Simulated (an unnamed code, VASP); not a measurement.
**AlN in two plane-wave programs**

Wanted: the spread between two codes on one cell, functional and k mesh. The structure shown is the end of the VASP relaxation below.

Method: plane waves, with VASP 6.6.1 beside it; single point at LDA and single point at r2SCAN, in the unnamed code.

**1. Set-up**

The structure is hexagonal, space group P6_3mc (No. 186). Conventional cell: a = 3.053 Å, b = 3.053 Å, c = 4.871 Å, α = 90.00°, β = 90.00°, γ = 120.00°. Nearest to Al lie 4 N at 1.85 to 1.87 Å. N has 4 Al at 1.85 to 1.87 Å nearest. Farther neighbours and most contacts between anions are not listed.

Coordinates:

```xyz
4
Lattice="3.0529 0.0000 0.0000 -1.5265 2.6439 0.0000 0.0000 0.0000 4.8706" Properties=species:S:1:pos:R:3 pbc="T T T"
Al    0.0000    1.7626    4.8684
Al    1.5265    0.8813    2.4331
N     0.0000    1.7626    1.8628
N     1.5265    0.8813    4.2981
```

**2. VASP: relaxation, LDA**

This run makes the geometry at which the two programs are then compared.

Lines of VASP's logs that name or quote its potential files are left out.

INCAR

```
SYSTEM = AlN
PREC = Accurate
ENCUT = 600
EDIFF = 1E-07
NELM = 120
ISMEAR = 0
SIGMA = 0.02
LREAL = .FALSE.
ALGO = Normal
GGA = CA
NBANDS = 14
LASPH = .TRUE.
LORBIT = 11
LWAVE = .FALSE.
LCHARG = .FALSE.
KPAR = 4
IBRION = 2
NSW = 40
ISIF = 4
EDIFFG = -0.004
POTIM = 0.4
```

POSCAR

```
AlN
1.0
    3.0494850261      0.0000000000      0.0000000000
   -1.5247425130      2.6409315015      0.0000000000
    0.0000000000      0.0000000000      4.8816742927
Al N
2 2
Direct
    0.3333333333      0.6666666667      0.0000688485
    0.6666666667      0.3333333333      0.5000688485
    0.3333333333      0.6666666667      0.3819311515
    0.6666666667      0.3333333333      0.8819311515
```

KPOINTS

```
Automatic mesh
0
Gamma
11 11 6
0 0 0
```

Potentials, in the order of the species: Al and N (LDA family, release 64).

Started as:

```sh
$ mpirun -np 4 vasp_std
```

Numbers of over 12 decimals in the logs are rounded to 6 here.

Log:

```text
[banner, memory and clock lines left out]
running    4 mpi-ranks, on    1 nodes
 distrk:  each k-point on    1 cores,    4 groups
 distr:  one band on    1 cores,    1 groups

 POSCAR found type information on POSCAR AlN
 POSCAR found :  2 types and       4 ions
 LDA part: xc-table for (Slater(with rela. corr.)+CA(PZ))
 , standard interpolation
 POSCAR, INCAR and KPOINTS ok, starting setup
 FFT: planning ... GRIDC
 FFT: planning ... GRID_SOFT
 FFT: planning ... GRID
 WAVECAR not read
 entering main loop
       N       E                     dE             d eps       ncg     rms          rms(c)
DAV:   1     0.482124472283E+02    0.48212E+02   -0.81722E+03  1792   0.115E+03
DAV:   2    -0.343538642835E+02   -0.82566E+02   -0.75539E+02  2440   0.208E+02
DAV:   3    -0.380987965310E+02   -0.37449E+01   -0.37298E+01  2464   0.458E+01
DAV:   4    -0.381202487283E+02   -0.21452E-01   -0.21450E-01  1936   0.424E+00
DAV:   5    -0.381204557136E+02   -0.20699E-03   -0.20696E-03  2464   0.408E-01    0.127E+01
DAV:   6    -0.329030130596E+02    0.52174E+01   -0.14256E+01  2134   0.279E+01    0.455E+00
DAV:   7    -0.328546197859E+02    0.48393E-01   -0.81272E-01  2230   0.575E+00    0.287E+00
DAV:   8    -0.328001599639E+02    0.54460E-01   -0.89901E-02  2050   0.263E+00    0.420E-01
DAV:   9    -0.327944320335E+02    0.57279E-02   -0.13716E-02  2368   0.840E-01    0.213E-01
DAV:  10    -0.327946165438E+02   -0.18451E-03   -0.98338E-04  2050   0.215E-01    0.109E-01
DAV:  11    -0.327945608343E+02    0.55710E-04   -0.10861E-04  2296   0.856E-02    0.204E-02
DAV:  12    -0.327945602166E+02    0.61773E-06   -0.25017E-06  2242   0.121E-02    0.556E-03
DAV:  13    -0.327945600426E+02    0.17393E-06   -0.82043E-07  2350   0.697E-03    0.588E-04
DAV:  14    -0.327945600472E+02   -0.45043E-08   -0.19342E-08  1274   0.117E-03
   1 F= -.32794560E+02 E0= -.32794560E+02  d E =-.327946E+02
[...]
2 F= -.32794747E+02 E0= -.32794747E+02  d E =-.187135E-03
[...]
3 F= -.32794831E+02 E0= -.32794831E+02  d E =-.271000E-03
[...]
4 F= -.32794833E+02 E0= -.32794833E+02  d E =-.179279E-05
 trial-energy change:   -0.000002  1 .order    0.000003   -0.000097    0.000104
 step:   0.6525(harm=  0.6033)  dis= 0.00065  next Energy=   -32.794857 (dE=-0.261E-04)
 bond charge predicted
       N       E                     dE             d eps       ncg     rms          rms(c)
DAV:   1    -0.327948558359E+02   -0.22977E-04   -0.30686E-03  1816   0.444E-01    0.115E-02
DAV:   2    -0.327948560659E+02   -0.23003E-06   -0.39816E-05  2326   0.499E-02    0.670E-03
DAV:   3    -0.327948543155E+02    0.17504E-05   -0.23171E-06  2038   0.157E-02    0.161E-03
DAV:   4    -0.327948543379E+02   -0.22497E-07   -0.89184E-07  2266   0.678E-03
   5 F= -.32794854E+02 E0= -.32794854E+02  d E =-.232913E-04
 curvature:  -0.39 expect dE=-0.187E-06 dE for cont linesearch -0.103E-06
 trial: gam= 0.00000 g(F)=  0.222E-06 g(S)=  0.253E-06 ort =-0.518E-05 (trialstep = 0.113E+01)
 search vector abs. value=  0.475E-06
 reached required accuracy - stopping structural energy minimisation
```

From OUTCAR (step 2):

```text
ion  position               nearest neighbor table
   1  0.333  0.667  0.000-   4 1.85   4 1.85   4 1.85   3 1.86   2 3.01   2 3.01   2 3.01   2 3.01
                             2 3.01   2 3.01
   2  0.667  0.333  0.500-   3 1.85   3 1.85   3 1.85   4 1.86   1 3.01   1 3.01   1 3.01   1 3.01
                             1 3.01   1 3.01
   3  0.333  0.667  0.382-   2 1.85   2 1.85   2 1.85   1 1.86
   4  0.667  0.333  0.882-   1 1.85   1 1.85   1 1.85   2 1.86

  LATTYP: Found a hexagonal cell.
 ALAT       =     3.0494850261
 C/A-ratio  =     1.6008192370

 Subroutine GETGRP returns: Found 12 space group operations
 (whereof  6 operations were pure point group operations)

The static configuration has the point symmetry C_3v.
 The point group associated with its full space group is C_6v.

 Found     64 irreducible k-points:

   k-points           NKPTS =     64   k-points in BZ     NKDIM =     64   number of bands    NBANDS=     14

   dimension x,y,z NGX =    24 NGY =   24 NGZ =   40
   dimension x,y,z NGXF=    48 NGYF=   48 NGZF=   80

   ENCUT  =  600.0 eV  44.10 Ry    6.64 a.u.   6.09  6.09  9.75*2*pi/ulx,y,z

   NELECT =      16.0000    total number of electrons

 k-points in reciprocal lattice and weights: Automatic mesh
   0.00000000  0.00000000  0.00000000       0.001
   0.09090909  0.00000000  0.00000000       0.008
   0.18181818 -0.00000000  0.00000000       0.008
   0.27272727 -0.00000000  0.00000000       0.008
   0.36363636 -0.00000000  0.00000000       0.008
   0.45454545  0.00000000  0.00000000       0.008
   0.09090909  0.09090909  0.00000000       0.008
   0.18181818  0.09090909  0.00000000       0.017
   0.27272727  0.09090909  0.00000000       0.017
[...]
0.27272727  0.27272727  0.50000000       0.008
   0.36363636  0.27272727  0.50000000       0.008

 average (electrostatic) potential at core
       1 -69.1238       2 -69.1238       3 -59.2276       4 -59.2276

 E-fermi :   6.6961

 k-point     1 :       0.0000    0.0000    0.0000
  band No.  band energies     occupation
    ...
      4       5.5683      2.00000
      5       5.5683      2.00000
      6       6.2471      2.00000
      7       6.2471      2.00000
      8       6.5217      2.00000
      9      11.2680      0.00000
     10      13.5358      0.00000
     11      17.4920      0.00000
     12      17.8367      0.00000
     13      17.8367      0.00000
    ...

 k-point     2 :       0.0909    0.0000    0.0000
  band No.  band energies     occupation
    ...
      4       5.0639      2.00000
      5       5.4211      2.00000
      6       5.7798      2.00000
      7       6.2349      2.00000
      8       6.4730      2.00000
      9      11.7288      0.00000
     10      13.9625      0.00000
     11      16.9741      0.00000
     12      17.1252      0.00000
     13      18.1583      0.00000
    ...

 k-point     3 :       0.1818   -0.0000    0.0000
  band No.  band energies     occupation
    ...
      4       3.8740      2.00000
      5       4.7881      2.00000
      6       5.0910      2.00000
      7       6.1563      2.00000
      8       6.2984      2.00000
      9      12.6128      0.00000
     10      14.5996      0.00000
     11      15.5941      0.00000
     12      16.5060      0.00000
     13      18.9199      0.00000
    ...

  Total        2.2844186      2.2844186      2.2781502      0.0000000     -0.0000000      0.0000000
  in kB       93.0966003     93.0966003     92.8411474      0.0000000     -0.0000000      0.0000000
  external PRESSURE =      93.0114493 kB  Pullay stress =       0.0000000 kB

  energy-cutoff  :      600.00
  volume of cell :       39.31
      direct lattice vectors                 reciprocal lattice vectors
     3.052947071  0.000000000  0.000000000     0.327552354  0.189112440  0.000000000
    -1.526473536  2.643929721 -0.000000000    -0.000000000  0.378224879  0.000000000
    -0.000000000 -0.000000000  4.870608923    -0.000000000  0.000000000  0.205313138

 POSITION                                       TOTAL-FORCE (eV/Angst)
 -----------------------------------------------------------------------------------
     -0.00000      1.76262      4.86837        -0.000000     -0.000000      0.001200
      1.52647      0.88131      2.43306        -0.000000     -0.000000      0.001200
     -0.00000      1.76262      1.86282         0.000000      0.000000     -0.001200
      1.52647      0.88131      4.29812         0.000000      0.000000     -0.001200
 -----------------------------------------------------------------------------------
    total drift:                               -0.000000     -0.000000      0.000958

  FREE ENERGIE OF THE ION-ELECTRON SYSTEM (eV)
  ---------------------------------------------------
  free  energy   TOTEN  =       -32.7948543379 eV

  energy  without entropy=      -32.7948543379  energy(sigma->0) =      -32.79485434

 reached required accuracy - stopping structural energy minimisation

 total charge
# of ion       s       p       d       tot
------------------------------------------
    1        0.385   0.484   0.000   0.869
    2        0.385   0.484   0.000   0.869
    3        1.212   2.657   0.000   3.868
    4        1.212   2.657   0.000   3.868
--------------------------------------------------
tot          3.193   6.282   0.000   9.475

[... 3 further parts left out ...]
```

**3. The unnamed code: single point, LDA**

The unnamed code runs on its default PAW (the set named soft_2) files.

The same cell, functional (in two slightly different forms), mesh and smearing now go to the unnamed code, which takes its cutoff from its data sets.

input.yaml

```yaml
crystal:
  lattice:
    - [3.05294707, 0.0, 0.0]
    - [-1.52647354, 2.64392972, 0.0]
    - [0.0, 0.0, 4.87060892]
  atoms:
    - { symbol: Al, position: [0.33333333, 0.66666667, 0.99953935] }
    - { symbol: Al, position: [0.66666667, 0.33333333, 0.49953935] }
    - { symbol: "N", position: [0.33333333, 0.66666667, 0.38246065] }
    - { symbol: "N", position: [0.66666667, 0.33333333, 0.88246065] }
hamiltonian:
  xc: lda
  pseudopotentials: { kind: paw }
kpoints:
  mp_grid: { grid: [11, 11, 6] }
scf:
  occupations: { method: gaussian, width: 0.02 }
  n_extra_bands: 5
output:
  forces: true
  stress: true
  eigenvalues: true
```

Started as:

```sh
$ dft run input.yaml --threads 2 --pin off --max-ram 4608MiB --backend cpu --events-out ev --progress --plain --runs-dir out
```

Log:

```text
scf.n_extra_bands = 5 over 8 filled bands (N_el = 16.0): the run solves 13 bands
Engine: dft, aarch64-unknown-linux-gnu
Pseudopotentials: kind: paw
Pseudopotential: Al, paw, valence charge 3, recommended cutoff 420 eV (normal), Al.paw
Pseudopotential: N, paw, valence charge 5, recommended cutoff 420 eV (normal), N.paw
Functional definition: SPW92
  exchange = slater_x
  correlation = pw_c
Crystal: 4 atoms, lattice volume = 39.314 Å³
Basis set: ecut = 420 eV, 761 PW (Γ)
Bands: 13, of which v1, the nominal top of the filled ones, is band 8 counted from 1 (7 counted from 0)
Symmetry: 12 space group operations
Space group: P63mc (ITA 186), of the structure as read, at distance tolerance 3.4e-5 Å
k-points: 64 of 726 (time reversal used)
Non-local potential: Al, projectors of the file, l = 0: 2, l = 1: 2, l = 2: 1
Non-local potential: N, projectors of the file, l = 0: 2, l = 1: 2, l = 2: 1
PAW form: soft (Blöchl's): semilocal exchange-correlation on the pseudo side does not see the compensation charge
PAW frozen core: Al, regenerated for the run's functional, and the local potential with it (the file was generated under x = pbe(κ = 0.804, μ = 0.219515), c = pbe(β = 0.066725))
PAW frozen core: N, regenerated for the run's functional, and the local potential with it (the file was generated under x = pbe(κ = 0.804, μ = 0.219515), c = pbe(β = 0.066725))
PAW one-centre angular grid: Al, 110 points (default); XC on 64 Gauss nodes
PAW one-centre angular grid: N, 110 points (default); XC on 64 Gauss nodes
Initial density: superposition of atomic densities (neutral atoms: chi_scale 0, normalization atom), corrected by the library's trained network
Initial wavefunctions: pseudopotential atomic-orbital guess
Functional: x = slater, c = lda
SCF iter   1: F=—  HF=-1779.687491 eV  |F-HF|=—  |Δ(HF+E_count)|=         —  Δρ=9.68e-3  dr2=4.11e-2  ethr=1.77e-3  ⟨swp⟩=6.2  Hψ=5657  notcnv=0
preconditioner: auto → none  [insulator: Δε(μ)=4.661 eV  Ē_g=14.069 eV  σ=0.020 eV  W_gap=1.00  n_scr=2 (ndim 8)  ℏωp=23.7 eV  f_vac=0.000  D(μ)=0.00/eV (n_scr^D=0)  ε∞_Penn≈3.8]
SCF iter   2: F=—  HF=-1779.675154 eV  |F-HF|=—  |Δ(HF+E_count)|=   1.23e-2  Δρ=2.73e-3  dr2=2.04e-3  ethr=2.57e-4  ⟨swp⟩=2.6  Hψ=1764  notcnv=0  defer=60
SCF iter   3: F=—  HF=-1779.674440 eV  |F-HF|=—  |Δ(HF+E_count)|=   7.14e-4  Δρ=8.01e-4  dr2=1.02e-4  ethr=1.27e-5  ⟨swp⟩=2.1  Hψ=1203  notcnv=0  defer=64
SCF iter   4: F=—  HF=-1779.674394 eV  |F-HF|=—  |Δ(HF+E_count)|=   4.59e-5  Δρ=2.79e-5  dr2=2.38e-7  ethr=6.36e-7  ⟨swp⟩=2.0  Hψ=1186  notcnv=0  defer=64
SCF iter   5: F=—  HF=-1779.674393 eV  |F-HF|=—  |Δ(HF+E_count)|=   1.21e-6  Δρ=4.67e-6  dr2=4.37e-9  ethr=1.49e-9  ⟨swp⟩=2.0  Hψ=1255  notcnv=0  defer=64
SCF iter   6: F=-1779.674393 eV  HF=-1779.674393 eV  |F-HF|=2.50e-12  |Δ(HF+E_count)|=  8.28e-10  Δρ=2.83e-7  dr2=1.53e-11  ethr=2.73e-11  ⟨swp⟩=5.4  Hψ=3891  notcnv=0
SCF 1 converged in 6 iterations: F = -1779.674393 eV  dr2 = 1.53e-11
  greatest PAW one-centre occupation: 0.784 electrons in one spin orbital (limit 2), on the N atom at site 3 (counted from 0), in its partial waves of l = 0
SCF converged after 6 iterations
Free energy (F): -1779.674393 eV
Harris-Foulkes:  -1779.674393 eV  (|F-HF|=2.50e-12)
Internal energy: -1779.674393 eV  (E = F + TS)
E sigma→0 (E₀):  -1779.674393 eV
Fermi energy:    9.917424 eV
--- Per-component energies (eV) ---
  E_band       = 34.923104
  E_kinetic    = 323.042628
  E_local      = -438.338267  (includes V_loc(G=0)·N_el)
  E_nonlocal   = 116.109406
  E_hartree    = 150.670583
  E_xc         = -202.720490
  E_vxc        = -217.078205  (∫ρ·V_xc dr)
  E_paw        = -1124.821401  (= ΣΔE_a)
  E_vpaw       = -50.153792  (= ΣTr[D̂ρ^β])
  E_aug_tail   = 0.000180  (compensation charges beyond the density's cutoff)
  E_ewald      = -603.888553
  E_core_change = 0.271521  (= ΣΔE_core)
  E_smearing   = -0.000000  (= −TS)
  E_closure    = 0.000000  (closes the sum)
  Σ components = -1779.674393   (vs F -1779.674393, Δ=0.00e0)
--- Forces (eV/Å), atoms counted from 1 ---
  atom   1  Al    -0.00000000     0.00000000     0.00224719
  atom   2  Al     0.00000000    -0.00000000     0.00224719
  atom   3  N      0.00000000    -0.00000000    -0.00224357
  atom   4  N     -0.00000000     0.00000000    -0.00224357
  max |Σ_I F_I| component: 7.25e-6 eV/Å
--- Stress (GPa, compression-positive) ---
        8.595966       0.000000       0.000000
        0.000000       8.595966      -0.000000
        0.000000      -0.000000       8.605261
  P = ⅓ Tr σ = 8.5991 GPa (85.991 kbar)
--- Band table (eV; the first three rows and the last of 64) ---
  k-point 0: bands = [... 4 lower, 6.5972, 7.2735, 7.2735, 7.5484, 12.2865, 14.5686, 18.5192, 18.8759, ... 1 higher]
  k-point 1: bands = [... 4 lower, 6.6401, 6.9490, 7.2255, 7.2255, 12.7535, 14.6474, 18.3341, 18.8398, ... 1 higher]
  k-point 2: bands = [... 4 lower, 6.7590, 6.7590, 7.0969, 7.0969, 13.6756, 14.7428, 18.0316, 18.8903, ... 1 higher]
  k-point 63: bands = [... 4 lower, 3.6251, 3.6251, 6.7034, 6.7034, 14.6984, 14.6984, 15.9645, 15.9645, ... 1 higher]
```

It took 3.2 s on 2 threads of Arm Neoverse N1, shared host; peak memory 0.29 GiB.

Reading the cycles: dr2 is the Hartree energy of the density residual (eV), the measure of convergence; HF is the Harris–Foulkes estimate of the energy, which meets the free energy F at convergence.

The run ends at a pressure of 8.60 GPa, with forces up to 0.0022 eV/Å.

**4. Differences**

Known differences besides the PAW data sets themselves: the two LDA forms differ slightly; the cutoff is 420 eV in the unnamed code and 600 eV in VASP; the unnamed code makes its cores anew for this functional, VASP keeps those of its LDA data sets. Total energies have different zeros and are not compared.

Compared:

| quantity | unnamed code | VASP | difference |
| --- | --- | --- | --- |
| pressure (GPa) | 8.60 | 9.30 | -0.70 |
| gap on the k mesh (eV) | 4.738 | 4.746 | -0.008 |

The unnamed code's pressure holds a Pulay correction of 0.67 GPa; VASP's holds none.

**5. VASP: relaxation, LDA**

This run makes the geometry at which the two programs are then compared. The cell compared in this pair holds 41.36 Å³, against 39.31 Å³ for the pair before.

INCAR is that of step 2.

POSCAR

```
AlN
1.0
    3.1015340407      0.0000000000      0.0000000000
   -1.5507670203      2.6860072703      0.0000000000
    0.0000000000      0.0000000000      4.9649953564
Al N
2 2
Direct
    0.3333333333      0.6666666667      0.0000688485
    0.6666666667      0.3333333333      0.5000688485
    0.3333333333      0.6666666667      0.3819311515
    0.6666666667      0.3333333333      0.8819311515
```

KPOINTS is that of step 2.

Started as:

```sh
$ mpirun -np 4 vasp_std
```

Log:

```text
[... set-up lines as in an earlier step ...]
 entering main loop
       N       E                     dE             d eps       ncg     rms          rms(c)
DAV:   1     0.466650129833E+02    0.46665E+02   -0.80963E+03  1792   0.115E+03
DAV:   2    -0.341335739813E+02   -0.80799E+02   -0.74530E+02  2482   0.201E+02
DAV:   3    -0.379064337651E+02   -0.37729E+01   -0.37589E+01  2410   0.455E+01
DAV:   4    -0.379295112865E+02   -0.23078E-01   -0.23075E-01  2002   0.430E+00
[...]
DAV:  12    -0.328402799932E+02    0.65645E-06   -0.22971E-06  2248   0.122E-02    0.492E-03
DAV:  13    -0.328402798022E+02    0.19106E-06   -0.10133E-06  2344   0.763E-03    0.109E-03
DAV:  14    -0.328402798040E+02   -0.17998E-08   -0.19160E-08  1294   0.117E-03
   1 F= -.32840280E+02 E0= -.32840280E+02  d E =-.328403E+02
[...]
2 F= -.32840284E+02 E0= -.32840284E+02  d E =-.449611E-05
[...]
3 F= -.32840284E+02 E0= -.32840284E+02  d E =-.449363E-05
[...]
4 F= -.32840286E+02 E0= -.32840286E+02  d E =-.199497E-05
 trial-energy change:   -0.000002  1 .order   -0.000002   -0.000003   -0.000001
 step:   1.4080(harm=  1.4080)  dis= 0.00024  next Energy=   -32.840286 (dE=-0.208E-05)
 reached required accuracy - stopping structural energy minimisation
```

From OUTCAR (step 5):

```text
  Total       -0.5390546     -0.5390546     -0.5393727     -0.0000000      0.0000000      0.0000000
  in kB      -20.8804938    -20.8804938    -20.8928148     -0.0000000      0.0000000      0.0000000
  external PRESSURE =     -20.8846008 kB  Pullay stress =       0.0000000 kB

 POSITION                                       TOTAL-FORCE (eV/Angst)
 -----------------------------------------------------------------------------------
     -0.00000      1.79039      0.00052         0.000000      0.000000      0.001282
      1.55052      0.89519      2.48381         0.000000      0.000000      0.001282
     -0.00000      1.79039      1.89671        -0.000000     -0.000000     -0.001282
      1.55052      0.89519      4.38000        -0.000000      0.000000     -0.001282
 -----------------------------------------------------------------------------------
    total drift:                               -0.000000      0.000000     -0.000179

  FREE ENERGIE OF THE ION-ELECTRON SYSTEM (eV)
  ---------------------------------------------------
  free  energy   TOTEN  =       -32.8402862926 eV

  energy  without entropy=      -32.8402862926  energy(sigma->0) =      -32.84028629

[... 2 parts as in an earlier step ...]

[... 2 further parts left out ...]
[key lines of the parts left out:]
E-fermi :   6.0754
```

(Part 1 of 2 ends here.)

[Lines on the potential files, build, host, timing and source positions are cut from VASP's logs without a mark.]

[Logs are printed without paths, hosts, clocks, repeated set-up lines and the standing remarks that a program may print on its own settings, such as how far it seeks lower states.]

[Hosts, paths, dates, database ids (printed as entryN), source tags and the programs' standing remarks are cut or masked in the printed files.]
